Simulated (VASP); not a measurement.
Computed with PBE GGA, VASP's PBE PAW potentials (set 64) (plane waves; VASP).

VASP ran on this input.

INCAR:
```
# general
SYSTEM  = Ge(111) with 2 NH2
PREC    = Normal
ENCUT   = 450
LREAL   = Auto   # projection in real space or not
LASPH   = T
SYMPREC = 1E-4

# electronic loop
EDIFF   = 1E-6
NELM    = 100   # most electronic steps
NELMIN  = 4
ALGO    = Normal
LMAXMIX = 4   # l cut-off of mixed one-centre charges

# smearing
ISMEAR  = 0
SIGMA   = 0.05

# functional
GGA     = PE

# output
LWAVE   = F
LCHARG  = F
LORBIT  = 11   # lm-projected
LVHAR   = T

# other
LDIPOL  = T
IDIPOL  = 3
DIPOL   = 0.5 0.5 0.5
```

File POSCAR:
```
Ge(111) with 2 NH2
1
    8.1458700000     0.0000000000     0.0000000000
   -4.0729350000     7.0545300000     0.0000000000
    0.0000000000     0.0000000000    29.7279970000
Ge H N
32 8 2
Direct
  0.9999765018   0.0002258693   0.3063603019
  0.1672862400   0.3338326068   0.3329896400
  0.1751537166   0.3385468342   0.4167897166
  0.3406148203   0.1714658720   0.4461233080
  0.3413946980   0.1733899531   0.5305874080
  0.0053421968   0.0054642300   0.5574228959
  0.9732966491   0.9849685377   0.6410762692
  0.1507996553   0.3223605426   0.6657652825
  0.9999765018   0.5002258693   0.3063603019
  0.1672862400   0.8338326068   0.3329896400
  0.1751537166   0.8385468342   0.4167897166
  0.3406148203   0.6714658720   0.4461233080
  0.3413946980   0.6733899531   0.5305874080
  0.0053421968   0.5054642300   0.5574228959
  0.9732966491   0.4849685377   0.6410762692
  0.1507996553   0.8223605426   0.6657652825
  0.5011857411   0.0003640399   0.3065488843
  0.6673175892   0.3334214657   0.3330946139
  0.6730770002   0.3368132639   0.4171775425
  0.8409164566   0.1706488680   0.4445211678
  0.8424003735   0.1744888085   0.5285487610
  0.5121020975   0.0084835160   0.5583425410
  0.4930977295   0.9984921267   0.6430685351
  0.6476633049   0.3255469485   0.6746717859
  0.5011857411   0.5003640399   0.3065488843
  0.6673175892   0.8334214657   0.3330946139
  0.6730770002   0.8368132639   0.4171775425
  0.8409164566   0.6706488680   0.4445211678
  0.8424003735   0.6744888085   0.5285487610
  0.5121020975   0.5084835160   0.5583425410
  0.4930977295   0.4984921267   0.6430685351
  0.6476633049   0.8255469485   0.6746717859
  0.0007898839   0.0004963259   0.2535406569
  0.0007898839   0.5004963259   0.2535406569
  0.5005475857   0.0004356393   0.2537915834
  0.5005475857   0.5004356393   0.2537915834
  0.1677678954   0.9304041364   0.7443179159
  0.0525831569   0.6955129300   0.7420889299
  0.1677678954   0.4304041364   0.7443179159
  0.0525831569   0.1955129300   0.7420889299
  0.1651147076   0.8153634857   0.7292072605
  0.1651147076   0.3153634857   0.7292072605
```

File KPOINTS:
```
Regular mesh
0
Gamma
  4 4 1
0 0 0
```

POTCAR, in this order: Ge H N (PBE.64 set). Program: vasp_std. Read from the step before: WAVECAR.

What VASP printed:

File OSZICAR:
```
       N       E                     dE             d eps       ncg     rms          rms(c)
DAV:   1    -0.185360862329E+03   -0.18536E+03   -0.71485E-05  2664   0.540E-02    0.106E-02
DAV:   2    -0.185360877296E+03   -0.14967E-04   -0.19188E-04  2696   0.990E-02    0.132E-02
DAV:   3    -0.185360833226E+03    0.44070E-04   -0.54966E-05  2520   0.548E-02    0.303E-03
DAV:   4    -0.185360832729E+03    0.49718E-06   -0.87149E-06  2280   0.791E-03
   1 F= -.18536083E+03 E0= -.18535679E+03  d E =-.808586E-02
```

### OUTCAR
```
------------------------ aborting loop because EDIFF is reached ----------------------------------------
  FORCE on cell =-STRESS in cart. coord.  units (eV):
  Direction    XX          YY          ZZ          XY          YZ          ZX
  --------------------------------------------------------------------------------------
  Total        1.4155099      1.7594406      0.4486563     -0.0521874     -0.6351755     -0.0199373
  in kB        1.3275542      1.6501142      0.4207781     -0.0489446     -0.5957075     -0.0186984
  external PRESSURE =       1.1328155 kB  Pullay stress =       0.0000000 kB
  volume of cell :     1708.33
      direct lattice vectors                 reciprocal lattice vectors
     8.145870000  0.000000000  0.000000000     0.122761596  0.070876444  0.000000000
    -4.072935000  7.054530000  0.000000000     0.000000000  0.141752888  0.000000000
     0.000000000  0.000000000 29.727997000     0.000000000  0.000000000  0.033638324
 POSITION                                       TOTAL-FORCE (eV/Angst)
 -----------------------------------------------------------------------------------
      8.14476      0.00159      9.10748         0.032781      0.010615     -0.009866
      0.00301      2.35503      9.89912         0.029024      0.023470      0.044630
      0.04790      2.38829     12.39032        -0.033213     -0.011139      0.030359
      2.07623      1.20961     13.26235         0.020080      0.013465     -0.008492
      2.07475      1.22318     15.77330        -0.008038     -0.027882     -0.043055
      0.02126      0.03855     16.57107        -0.025219      0.014557      0.008832
      3.91664      6.94849     19.05791         0.077265      0.054993     -0.025401
     -0.08456      2.27410     19.79187         0.041483     -0.002881     -0.164869
      6.10829      3.52886      9.10748         0.032781      0.010615     -0.009866
     -2.03345      5.88230      9.89912         0.029024      0.023470      0.044630
     -1.98857      5.91555     12.39032        -0.033213     -0.011139      0.030359
      0.03977      4.73688     13.26235         0.020080      0.013465     -0.008492
      0.03828      4.75045     15.77330        -0.008038     -0.027882     -0.043055
     -2.01521      3.56581     16.57107        -0.025219      0.014557      0.008832
      5.95310      3.42123     19.05791         0.077265      0.054993     -0.025401
     -2.12103      5.80137     19.79187         0.041483     -0.002881     -0.164869
      4.08111      0.00257      9.11308        -0.031683     -0.022056     -0.033947
      4.07788      2.35213      9.90224        -0.002193      0.015577      0.115406
      4.11098      2.37606     12.40185        -0.031869     -0.033346     -0.118649
      6.15495      1.20385     13.21472         0.000407      0.044210      0.039979
      6.15140      1.23094     15.71270         0.001261     -0.054643     -0.034244
      4.13696      0.05985     16.59841        -0.028217     -0.005732     -0.008561
     -0.05008      7.04389     19.11714        -0.045845     -0.017797     -0.026878
      3.94985      2.29658     20.05664        -0.005796     -0.001681     -0.022014
      2.04464      3.52983      9.11308        -0.031683     -0.022056     -0.033947
      2.04141      5.87940      9.90224        -0.002193      0.015577      0.115406
      2.07451      5.90332     12.40185        -0.031869     -0.033346     -0.118649
      4.11849      4.73111     13.21472         0.000407      0.044210      0.039979
      4.11493      4.75820     15.71270         0.001261     -0.054643     -0.034244
      2.10050      3.58711     16.59841        -0.028217     -0.005732     -0.008561
      1.98638      3.51663     19.11714        -0.045845     -0.017797     -0.026878
      1.91338      5.82385     20.05664        -0.005796     -0.001681     -0.022014
      0.00441      0.00350      7.53726         0.002422      0.007395     -0.002970
     -2.03205      3.53077      7.53726         0.002422      0.007395     -0.002970
      4.07562      0.00307      7.54472         0.018323      0.011473     -0.023599
      2.03915      3.53034      7.54472         0.018323      0.011473     -0.023599
     -2.42286      6.56356     22.12708         0.195500     -0.198899     -0.096297
     -2.40444      4.90652     22.06082        -0.095099      0.038587      0.016786
     -0.38639      3.03630     22.12708         0.195500     -0.198899     -0.096297
     -0.36798      1.37925     22.06082        -0.095099      0.038587      0.016786
     -1.97592      5.75201     21.67787        -0.111373      0.141716      0.362850
      0.06055      2.22474     21.67787        -0.111373      0.141716      0.362850
 -----------------------------------------------------------------------------------
    total drift:                                0.056951     -0.043168      0.111231
  FREE ENERGIE OF THE ION-ELECTRON SYSTEM (eV)
  ---------------------------------------------------
  free  energy   TOTEN  =      -185.3608327286 eV

  energy  without entropy=     -185.3527468650  energy(sigma->0) =     -185.35678980

 total charge

# of ion       s       p       d       tot
------------------------------------------
    1        1.112   1.280   0.067   2.460
    2        1.126   1.230   0.054   2.409
    3        1.134   1.205   0.054   2.392
    4        1.140   1.191   0.053   2.384
    5        1.144   1.189   0.052   2.385
    6        1.140   1.199   0.055   2.394
    7        1.143   1.210   0.052   2.405
    8        1.111   1.213   0.106   2.430
    9        1.112   1.280   0.067   2.460
   10        1.126   1.230   0.054   2.409
   11        1.134   1.205   0.054   2.392
   12        1.140   1.191   0.053   2.384
   13        1.144   1.189   0.052   2.385
   14        1.140   1.199   0.055   2.394
   15        1.143   1.210   0.052   2.405
   16        1.111   1.213   0.106   2.430
   17        1.111   1.284   0.068   2.462
   18        1.125   1.232   0.054   2.411
   19        1.132   1.211   0.054   2.397
   20        1.135   1.206   0.054   2.396
   21        1.136   1.205   0.054   2.396
   22        1.147   1.173   0.054   2.373
   23        1.146   1.185   0.052   2.383
   24        1.207   1.069   0.040   2.316
   25        1.111   1.284   0.068   2.462
   26        1.125   1.232   0.054   2.411
   27        1.132   1.211   0.054   2.397
   28        1.135   1.206   0.054   2.396
   29        1.136   1.205   0.054   2.396
   30        1.147   1.173   0.054   2.373
   31        1.146   1.185   0.052   2.383
   32        1.207   1.069   0.040   2.316
   33        0.527   0.011   0.000   0.538
   34        0.527   0.011   0.000   0.538
   35        0.528   0.011   0.000   0.539
   36        0.528   0.011   0.000   0.539
   37        0.628   0.078   0.000   0.707
   38        0.638   0.081   0.000   0.719
   39        0.628   0.078   0.000   0.707
   40        0.638   0.081   0.000   0.719
   41        1.236   2.620   0.000   3.856
   42        1.236   2.620   0.000   3.856
...
```
(Selected blocks of OUTCAR.)

### OUTCAR
```
 val. band max:       -0.9696983783   @ k =   0.0000   0.2500   0.0000

 cond. band min:      -0.9037245614   @ k =   0.2500   0.0000   0.0000


 Fermi energy:        -0.9373093449

 k-point     1 :       0.0000    0.0000    0.0000
  band No.  band energies     occupation
      1     -17.3453      2.00000
      2     -17.2678      2.00000
      3     -12.9418      2.00000
      4     -12.5198      2.00000
      5     -11.9152      2.00000
      6     -11.3225      2.00000
      7     -11.0532      2.00000
      8     -11.0383      2.00000
      9     -11.0338      2.00000
     10     -10.7699      2.00000
     11     -10.7550      2.00000
     12     -10.7376      2.00000
     13     -10.3409      2.00000
     14     -10.3262      2.00000
     15     -10.3044      2.00000
     16      -9.8282      2.00000
     17      -9.7459      2.00000
     18      -9.7168      2.00000
     19      -9.1623      2.00000
     20      -9.0777      2.00000
     21      -9.0132      2.00000
     22      -8.5304      2.00000
     23      -8.4303      2.00000
     24      -8.4177      2.00000
     25      -8.3114      2.00000
     26      -8.1393      2.00000
     27      -8.0590      2.00000
     28      -8.0246      2.00000
     29      -8.0120      2.00000
     30      -7.9019      2.00000
     31      -7.8736      2.00000
     32      -7.7580      2.00000
     33      -7.6083      2.00000
     34      -6.8208      2.00000
     35      -5.6691      2.00000
     36      -5.4637      2.00000
     37      -4.8871      2.00000
     38      -4.8820      2.00000
     39      -4.8769      2.00000
     40      -4.4235      2.00000
     41      -3.9737      2.00000
     42      -3.9583      2.00000
     43      -3.9336      2.00000
     44      -3.8677      2.00000
     45      -3.7489      2.00000
     46      -3.6503      2.00000
     47      -3.4875      2.00000
     48      -3.4674      2.00000
     49      -3.4576      2.00000
     50      -3.2955      2.00000
     51      -3.1986      2.00000
...
```

This is a single-point run, converged electronically, on atoms that are not fully relaxed: forces reach about 0.4 eV/Å.

The cell is a thin slab with vacuum, built from Ge (diamond). Its lower face is capped with H. On the upper face two of the four outermost Ge atoms carry NH2 and two are bare, with dangling bonds. The run had no spin polarisation, so a magnetic state of these bonds was not tried. Without spin the slab is a metal: the printed "val. band max" and "cond. band min" are only the levels on the mesh nearest to the Fermi energy, not the edges of a gap.
